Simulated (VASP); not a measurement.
# Ba2Zr2AsO4 (a cell with a defect) in VASP: further runs

Runs on Ba2Zr2AsO4 (a cell with a defect). Level: PBEsol. Tasks: single point.

Program: VASP 6.6.1. These are calculated values, not measurements. Logs are shortened: lines on timing, memory, paths and dates and some standing lists are left out, and cuts for length are marked.

### 1 The cell of the first run

The cell holds a defect, 9 atoms: a = 8.362 Å, b = 4.181 Å, c = 4.181 Å, α = 90.00°, β = 90.00°, γ = 90.00°.

### 2 Single point, PBEsol, collinear spin

The input, INCAR:

```
PREC     = Accurate       # precision mode
ENCUT    = 520            # plane-wave cutoff, eV
EDIFF    = 1E-6           # SCF threshold, eV
ISMEAR   = -1             # smearing method
SIGMA    = 0.05           # smearing width, eV
LREAL    = F              # projectors in reciprocal space
LASPH    = T              # aspherical terms in the spheres
NELM     = 150            # most SCF steps
ALGO     = Normal         # electronic algorithm
ISIF     = 2              # what is computed and relaxed
LWAVE    = F              # write WAVECAR
LCHARG   = T              # write CHGCAR
ISPIN    = 2              # spin polarisation
MAGMOM   = 0 0 1 1 0 0 0 0 1 # initial moments
LORBIT   = 11             # projections on sites
LMAXMIX  = 4              # l up to which the mixer works
GGA      = PS             # functional
LELF     = T              # ELF
LVHAR    = T            
NBANDS   = 50             # bands
NELECT   = 71.0
```

The input, KPOINTS:

```
Automatic mesh
0
Gamma
  2 2 2
  0.5 0.5 0.5
```

The input, POSCAR:

```
Ba2Zr2AsO4
1.0
    8.3619610000      0.0000000000      0.0000000000
    0.0000000000      4.1809800000      0.0000000000
    0.0000000000      0.0000000000      4.1809800000
Ba Zr O As
2 2 4 1
Direct
    0.0019820000      0.0096710000      0.9887130000
    0.4976890000      0.0262130000      0.9992490000
    0.2484070000      0.4976690000      0.4960360000
    0.7377620000      0.5051590000      0.4978430000
    0.7502590000      0.4956240000      0.0082900000
    0.9980910000      0.4948510000      0.4943510000
    0.2463560000      0.0136380000      0.5008230000
    0.7479630000      0.9959800000      0.4990510000
    0.5049570000      0.4789840000      0.5221940000
```

Potentials or basis: VASP PAW PBE potentials, release 64 (Ba_sv, Zr_sv, O, As).

On the command line:

```
$ cat potpaw_PBE.64/Ba_sv/POTCAR potpaw_PBE.64/Zr_sv/POTCAR potpaw_PBE.64/O/POTCAR potpaw_PBE.64/As/POTCAR > POTCAR
$ mpirun -np 1 vasp_std > vasp.out
```

OUTCAR:

```text
PREC = Accurate
   ENCUT = 520
   EDIFF = 1E-6
   ISMEAR = -1
   LREAL = F
   LASPH = T
   NELM = 150
   ISIF = 2
   ISPIN = 2
   LORBIT = 11
   GGA = PS
   NELECT = 71.0

 ion  position               nearest neighbor table
   1  0.002  0.010  0.989-   7 2.89   6 2.90   5 2.93   6 2.93   8 2.95   7 2.96   6 2.98   5 3.01
                             8 3.01   6 3.02   3 3.56   3 3.59   3 3.62   3 3.65   4 3.66   4 3.68
   2  0.498  0.026  0.999-   9 2.75   5 2.88   9 2.89   7 2.96   8 2.96   8 2.96   7 2.97   9 3.04
                             5 3.06   9 3.17   4 3.52   4 3.53   3 3.54   3 3.56   4 3.62   4 3.63
   3  0.248  0.498  0.496-   7 2.02   6 2.09   9 2.15   7 2.16   2 3.54   1 3.56   2 3.56   1 3.59
                             1 3.62   1 3.65   2 3.68   2 3.70
   4  0.738  0.505  0.498-   9 1.95   5 2.05   8 2.05   8 2.13   5 2.14   6 2.18   2 3.52   2 3.53
                             2 3.62   2 3.63   1 3.66   1 3.68   1 3.70   1 3.72
   5  0.750  0.496  0.008-   4 2.05   4 2.14   2 2.88   1 2.93   1 3.01   2 3.06
   6  0.998  0.495  0.494-   3 2.09   4 2.18   1 2.90   1 2.93   1 2.98   1 3.02
   7  0.246  0.014  0.501-   3 2.02   3 2.16   1 2.89   1 2.96   2 2.96   2 2.97
   8  0.748  0.996  0.499-   4 2.05   4 2.13   1 2.95   2 2.96   2 2.96   1 3.01
   9  0.505  0.479  0.522-   4 1.95   3 2.15   2 2.75   2 2.89   2 3.04   2 3.17

  LATTYP: Found a simple tetragonal cell.
 ALAT       =     4.1809800000
 C/A-ratio  =     2.0000002392

  Lattice vectors:

 A1 = (   0.0000000000,   4.1809800000,   0.0000000000)
 A2 = (   0.0000000000,   0.0000000000,   4.1809800000)
 A3 = (   8.3619610000,   0.0000000000,   0.0000000000)

Analysis of symmetry for initial positions (statically):
=====================================================================
 Subroutine PRICEL returns:
 Original cell was already a primitive cell.

 Routine SETGRP: Setting up the symmetry group for a
 simple tetragonal supercell.

 Subroutine GETGRP returns: Found  1 space group operations
 (whereof  1 operations were pure point group operations)
 out of a pool of 16 trial point group operations.

The static configuration has the point symmetry C_1 .

Analysis of symmetry for dynamics (positions and initial velocities):
=====================================================================
 Subroutine PRICEL returns:
 Original cell was already a primitive cell.

 Routine SETGRP: Setting up the symmetry group for a
 simple tetragonal supercell.

 Subroutine GETGRP returns: Found  1 space group operations
 (whereof  1 operations were pure point group operations)
 out of a pool of 16 trial point group operations.

The dynamic configuration has the point symmetry C_1 .

Analysis of structural, dynamic, and magnetic symmetry:
=====================================================================
 Subroutine PRICEL returns:
 Original cell was already a primitive cell.

 Routine SETGRP: Setting up the symmetry group for a
 simple tetragonal supercell.

 Subroutine GETGRP returns: Found  1 space group operations
 (whereof  1 operations were pure point group operations)
 out of a pool of 16 trial point group operations.

The overall configuration has the point symmetry C_1 .

 Subroutine INISYM returns: Found  1 space group operations
 (whereof  1 operations are pure point group operations),
 and found     1 'primitive' translations

----------------------------------------------------------------------------------------

                                     Primitive cell

  volume of cell :     146.1720

  direct lattice vectors                    reciprocal lattice vectors
     8.361961000  0.000000000  0.000000000     0.119589173  0.000000000  0.000000000
     0.000000000  4.180980000  0.000000000     0.000000000  0.239178374  0.000000000
     0.000000000  0.000000000  4.180980000     0.000000000  0.000000000  0.239178374

  length of vectors
     8.361961000  4.180980000  4.180980000     0.119589173  0.239178374  0.239178374

  position of ions in fractional coordinates (direct lattice)
     0.001982000  0.009671000  0.988713000
     0.497689000  0.026213000  0.999249000
     0.248407000  0.497669000  0.496036000
     0.737762000  0.505159000  0.497843000
     0.750259000  0.495624000  0.008290000
     0.998091000  0.494851000  0.494351000
     0.246356000  0.013638000  0.500823000
     0.747963000  0.995980000  0.499051000
     0.504957000  0.478984000  0.522194000

  ion indices of the primitive-cell ions
   primitive index   ion index
                 1           1
                 2           2
                 3           3
                 4           4
                 5           5
                 6           6
[... 21 lines left out ...]

  Shift w.r.t. Gamma in fractional coordinates (k-lattice)
     0.500000000  0.500000000  0.500000000

 Subroutine IBZKPT returns following result:
 ===========================================

 Found      4 irreducible k-points:

 Following reciprocal coordinates:
            Coordinates               Weight
  0.250000  0.250000  0.250000      2.000000
  0.250000 -0.250000  0.250000      2.000000
  0.250000 -0.250000 -0.250000      2.000000
  0.250000  0.250000 -0.250000      2.000000
   k-points           NKPTS =      4   k-points in BZ     NKDIM =      4   number of bands    NBANDS=     50
   number of dos      NEDOS =    301   number of ions     NIONS =      9
   total plane-waves  NPLWV =  65536
   dimension x,y,z NGX =    64 NGY =   32 NGZ =   32
   dimension x,y,z NGXF=   128 NGYF=   64 NGZF=   64
   ions per type =               2   2   4   1
   NGX,Y,Z   is equivalent  to a cutoff of  12.72, 12.72, 12.72 a.u.
   NGXF,Y,Z  is equivalent  to a cutoff of  25.45, 25.45, 25.45 a.u.
 SYSTEM =  unknown system
   PREC   = accura    normal or accurate (medium, high low for compatibility)
   ISTART =      0    job   : 0-new  1-cont  2-samecut
   ICHARG =      2    charge: 1-file 2-atom 10-const
   ISPIN  =      2    spin polarized calculation?
   LNONCOLLINEAR =      F non collinear calculations
   LSORBIT =      F    spin-orbit coupling
   LASPH  =      T    aspherical Exc in radial PAW
   ENCUT  =  520.0 eV  38.22 Ry    6.18 a.u.  15.55  7.77  7.77*2*pi/ulx,y,z
   NELM   =    150;   NELMIN=  2; NELMDL= -5     # of ELM steps
   EDIFF  = 0.1E-05   stopping-criterion for ELM
   LREAL  =      F    real-space projection
   EDIFFG = 0.1E-04   stopping-criterion for IOM
   NSW    =      0    number of steps for IOM
   IBRION =     -1    ionic relax: 0-MD 1-quasi-New 2-CG
   NFREE  =      0    steps in history (QN), initial steepest desc. (CG)
   ISIF   =      2    stress and relaxation
   ISYM   =      2    0-nonsym 1-usesym 2-fastsym
   POTIM  = 0.5000    time-step for ionic-motion
   TEBEG  =    0.0;   TEEND  =   0.0 temperature during run
   PSTRESS=    0.0 pullay stress
   NELECT =      71.0000    total number of electrons
   NUPDOWN=      -1.0000    fix difference up-down
   EMIN   =  10.00;   EMAX   =-10.00  energy-range for DOS
   EFERMI =   0.00;   METHOD = LEGACY
   ISMEAR =    -1;   SIGMA  =   0.05  broadening in eV -4-tet -1-fermi 0-gaus
   EFERMI_NEDOS =   21; number of points for ismear=-14 and -15
   IALGO  =     38    algorithm
   IMIX   =      4    mixing-type and parameters
     AMIX     =   0.40;   BMIX     =  1.00
     AMIX_MAG =   1.60;   BMIX_MAG =  1.00
  volume/ion in A,a.u.               =      16.24       109.60
  Fermi-wavevector in a.u.,A,eV,Ry     =   1.286884  2.431859 22.532217  1.656071
  Thomas-Fermi vector in A             =   2.418932
   LORBIT       =     11    0 simple, 1 ext, 2 COOP (PROOUT), +10 PAW based schemes
   GGA     = PS    functional components
   LHFCALC =     F    Hartree Fock is set to
   AEXX    =    0.0000 exact exchange contribution
   IVDW    =     0    specifies the selected vdW correction
   LEPSILON=     F    determine dielectric tensor
   LRPA    =     F    only Hartree local field effects (RPA)
 spin polarized calculation
  energy-cutoff  :      520.00
  volume of cell :      146.17
 maximum number of plane-waves:      3933
 NGX is ok and might be reduce to    64
   NGX = 31   NGY = 15   NGZ = 15

 number of electron      71.0000002 magnetization       0.9874470

 Free energy of the ion-electron system (eV)
  ---------------------------------------------------
  ext. energy  EPLUGINS =         0.00000000
  ---------------------------------------------------
  free energy    TOTEN  =       -73.10423652 eV

  energy without entropy =      -73.08518200  energy(sigma->0) =      -73.09470926

 E-fermi :   4.8825     XC(G=0): -10.7694

 val. band max:        4.7680801445   @ k =   0.2500  -0.2500  -0.2500
 cond. band min:       5.0086831739   @ k =   0.2500   0.2500   0.2500
 fundamental gap:      0.2406030294
 Fermi energy:         4.8825400703

 spin component 1

 k-point     1 :       0.2500    0.2500    0.2500
  band No.  band energies     occupation
      1     -43.5475      1.00000
      2     -42.1494      1.00000
      3     -22.1481      1.00000
      4     -21.7876      1.00000
      5     -21.7122      1.00000
      6     -21.4720      1.00000
[... 189 lines left out ...]
     46      11.2383      0.00000
     47      11.4410      0.00000
 Fermi energy:         4.8825400703

 spin component 2

 k-point     1 :       0.2500    0.2500    0.2500
  band No.  band energies     occupation
      1     -43.5664      1.00000
      2     -42.0473      1.00000
      3     -22.0544      1.00000
      4     -21.8717      1.00000
      5     -21.8046      1.00000
      6     -21.2674      1.00000
[... 189 lines left out ...]
     46      11.2004      0.00000
     47      11.5023      0.00000
 [bands above 47 left out]

------------------------ aborting loop because EDIFF is reached ----------------------------------------

  FORCE on cell =-STRESS in cart. coord.  units (eV):
  Direction    XX          YY          ZZ          XY          YZ          ZX
  --------------------------------------------------------------------------------------
  -------------------------------------------------------------------------------------
  Total       43.7114395     -7.1719164     -7.7418949      1.5796214     -0.9205674     -0.6948268
  in kB      479.1167715    -78.6106676    -84.8581459     17.3140747    -10.0902481     -7.6159276
  external PRESSURE =     105.2159860 kB  Pullay stress =       0.0000000 kB

 VOLUME and BASIS-vectors are now :
 -----------------------------------------------------------------------------
  energy-cutoff  :      520.00
  volume of cell :      146.17
      direct lattice vectors                 reciprocal lattice vectors
     8.361961000  0.000000000  0.000000000     0.119589173  0.000000000  0.000000000
     0.000000000  4.180980000  0.000000000     0.000000000  0.239178374  0.000000000
     0.000000000  0.000000000  4.180980000     0.000000000  0.000000000  0.239178374

 POSITION                                       TOTAL-FORCE (eV/Angst)
 -----------------------------------------------------------------------------------
      0.01657      0.04043      4.13379        -1.963882     -0.152515      0.162140
      4.16166      0.10960      4.17784         1.504513     -2.221885      0.754099
      2.07717      2.08074      2.07392       -11.508947      1.058990     -0.834802
      6.16914      2.11206      2.08147        22.585670      1.014411     -0.852642
      6.27364      2.07219      0.03466        -0.881427      0.055234     -0.560459
      8.34600      2.06896      2.06687         2.006965      0.111513      0.218553
      2.06002      0.05702      2.09393         0.225398     -0.616598     -0.109947
      6.25444      4.16417      2.08652        -0.642219      0.371885      0.092860
      4.22243      2.00262      2.18328       -11.326072      0.378964      1.130198
 -----------------------------------------------------------------------------------
    total drift:                               -0.000205      0.000114     -0.000049

  FREE ENERGIE OF THE ION-ELECTRON SYSTEM (eV)
  ---------------------------------------------------
  free  energy   TOTEN  =       -73.1042365223 eV

  energy  without entropy=      -73.0851819961  energy(sigma->0) =      -73.09470926

 total charge

# of ion       s       p       d       tot
------------------------------------------
    1        1.990   5.576   0.216   7.782
    2        2.015   5.579   0.439   8.032
    3        2.207   6.033   1.668   9.907
    4        2.251   6.087   1.852  10.190
    5        1.568   3.375   0.000   4.943
    6        1.568   3.343   0.000   4.911
    7        1.567   3.386   0.000   4.954
    8        1.568   3.379   0.000   4.947
    9        1.348   1.885   0.085   3.318
--------------------------------------------------
tot         16.081  38.644   4.259  58.984

 magnetization (x)

# of ion       s       p       d       tot
------------------------------------------
    1       -0.001  -0.003  -0.010  -0.014
    2       -0.002   0.014  -0.018  -0.005
    3       -0.011   0.029  -0.065  -0.048
    4        0.021   0.036   0.104   0.161
    5        0.001   0.067   0.000   0.068
    6        0.008   0.213   0.000   0.221
    7        0.002   0.062   0.000   0.063
    8        0.002   0.113   0.000   0.115
    9        0.015   0.465   0.002   0.483
--------------------------------------------------
tot          0.035   0.995   0.013   1.043
```

Run time: 98 s. Hardware: 1 thread of Intel Xeon Platinum 8488C (Sapphire Rapids), shared host; peak memory 0.31 GiB.

Results:

```
Free energy                                           : -73.1042 eV
Largest force                                         : 22.625 eV/Å
Net moment                                            : 0.99 μB per cell
Site moments                                          : Ba -0.01; Zr -0.05, +0.16; O +0.07, +0.22, +0.06, +0.12; As +0.48 μB
Valence electrons inside the program's atomic spheres : Ba 7.78, 8.03; Zr 9.91, 10.19; O 4.94, 4.91, 4.95 (each value once); As 3.32
```

Forces on the atoms (eV/Å):
```
Ba   -1.964  -0.153   0.162
Ba    1.505  -2.222   0.754
Zr  -11.509   1.059  -0.835
Zr   22.586   1.014  -0.853
O    -0.881   0.055  -0.560
O     2.007   0.112   0.219
O     0.225  -0.617  -0.110
O    -0.642   0.372   0.093
As  -11.326   0.379   1.130
```

Caveat: the k points lie up to 0.75 Å⁻¹ apart; the cell carries a net charge on a neutralising background, which shifts energy and pressure; the cell is charged against a uniform background, so pressure and absolute levels hang on convention; the PAW data sets were made with another functional, which shifts forces and pressure a little; spin-orbit coupling is left out, which moves the levels of the heavy elements.

### 3 Single point, PBEsol, collinear spin

The input, INCAR:

```
SYSTEM = Ba2Zr2AsO4
PREC = Accurate
ENCUT = 520
EDIFF = 1E-6
ISMEAR = -1
SIGMA = 0.05
LREAL = .FALSE.
LASPH = .TRUE.
NELM = 150
ALGO = Normal
ISIF = 2
LWAVE = .FALSE.
LCHARG = .FALSE.
ISPIN = 2
MAGMOM = 0 0 1 1 0 0 0 0 1
LORBIT = 11
LMAXMIX = 4
GGA = PS
NBANDS = 50
NELECT = 71.0
```

The input, KPOINTS:

```
Automatic mesh
0
G
  2 2 2
  0 0 0
```

POSCAR is that of step 2.

Potentials or basis: VASP PAW PBE potentials, release 64 (Ba_sv, Zr_sv, O, As).

On the command line:

```
$ cat potpaw_PBE.64/Ba_sv/POTCAR potpaw_PBE.64/Zr_sv/POTCAR potpaw_PBE.64/O/POTCAR potpaw_PBE.64/As/POTCAR > POTCAR
$ mpirun -np 1 vasp_std > vasp.out
```

Run time: 3.3 min. Hardware: 1 thread of Intel Xeon Platinum 8488C (Sapphire Rapids), shared host; peak memory 0.36 GiB.

Results (log left out):

- Free energy: -73.2730 eV
- Largest force: 20.958 eV/Å
- Net moment: 0.30 μB per cell
- Site moments: Ba +0.01; Zr +0.12, -0.00; O +0.02, -0.01, +0.00 (each value once); As -0.00 μB
- Valence electrons inside the program's atomic spheres: Ba 7.78, 8.02; Zr 9.89, 10.15; O 4.96, 4.90, 4.97, 4.95; As 3.31

Forces in eV/Å, atoms in the order of the input:
```
Ba   -1.803  -0.141   0.149
Ba    1.276  -2.005   0.812
Zr  -11.313   0.731  -0.623
Zr   20.911   1.146  -0.799
O    -0.178  -0.265  -0.526
O     1.677   0.258   0.040
O     0.489  -0.435   0.123
O    -0.388   0.303   0.210
As  -10.671   0.408   0.614
```

Levels at points of the mesh, in eV from the Fermi level:
Spin up:
| k point | band 33 | band 34 | band 35 | band 36 | band 37 | band 38 | band 39 | band 40 |
| --- | --- | --- | --- | --- | --- | --- | --- | --- |
| (0.00, 0.00, 0.00) | -0.84 | -0.61 | -0.40 | -0.37 | 0.69 | 1.65 | 1.85 | 1.98 |
| (0.50, 0.00, 0.00) | -1.23 | -0.87 | -0.52 | -0.50 | -0.35 | 2.01 | 2.43 | 2.44 |
| (0.00, 0.50, 0.00) | -1.37 | -0.72 | -0.55 | -0.01 | 0.63 | 2.05 | 4.15 | 4.37 |
| (0.00, 0.00, 0.50) | -1.29 | -1.07 | -0.72 | 0.71 | 1.46 | 2.09 | 2.66 | 2.80 |
| (0.50, 0.50, 0.00) | -1.18 | -0.91 | -0.76 | -0.33 | -0.08 | 2.69 | 4.19 | 4.36 |
| (0.50, 0.00, 0.50) | -1.40 | -0.88 | -0.79 | -0.53 | 1.37 | 2.71 | 2.83 | 2.88 |
| (0.00, 0.50, 0.50) | -0.53 | -0.12 | 0.62 | 0.70 | 2.02 | 2.69 | 2.89 | 3.87 |
| (0.50, 0.50, 0.50) | -0.95 | -0.33 | -0.11 | 0.57 | 2.41 | 2.46 | 2.94 | 3.86 |
Spin down:
| k point | band 32 | band 33 | band 34 | band 35 | band 36 | band 37 | band 38 | band 39 |
| --- | --- | --- | --- | --- | --- | --- | --- | --- |
| (0.00, 0.00, 0.00) | -0.91 | -0.83 | -0.43 | -0.39 | -0.06 | 0.71 | 1.70 | 1.88 |
| (0.50, 0.00, 0.00) | -1.25 | -1.22 | -0.83 | -0.51 | -0.49 | 0.15 | 2.12 | 2.47 |
| (0.00, 0.50, 0.00) | -1.72 | -1.35 | -0.70 | -0.11 | 0.01 | 0.74 | 2.11 | 4.18 |
| (0.00, 0.00, 0.50) | -1.57 | -1.28 | -1.02 | -0.72 | 0.71 | 1.63 | 2.11 | 2.77 |
| (0.50, 0.50, 0.00) | -1.32 | -1.17 | -0.89 | -0.75 | -0.17 | 0.29 | 2.74 | 4.22 |
| (0.50, 0.00, 0.50) | -1.59 | -1.39 | -0.87 | -0.78 | -0.49 | 1.55 | 2.76 | 2.91 |
| (0.00, 0.50, 0.50) | -1.13 | -0.48 | -0.09 | 0.62 | 0.69 | 2.37 | 2.85 | 3.27 |
| (0.50, 0.50, 0.50) | -1.13 | -0.94 | -0.26 | -0.08 | 0.57 | 2.49 | 2.89 | 3.33 |

Caveat: the k points lie up to 0.75 Å⁻¹ apart; the cell carries a net charge on a neutralising background, which shifts energy and pressure; the cell is charged against a uniform background, so pressure and absolute levels hang on convention; the PAW data sets were made with another functional, which shifts forces and pressure a little; spin-orbit coupling is left out, which moves the levels of the heavy elements.

(Part 1 of 2 ends here.)
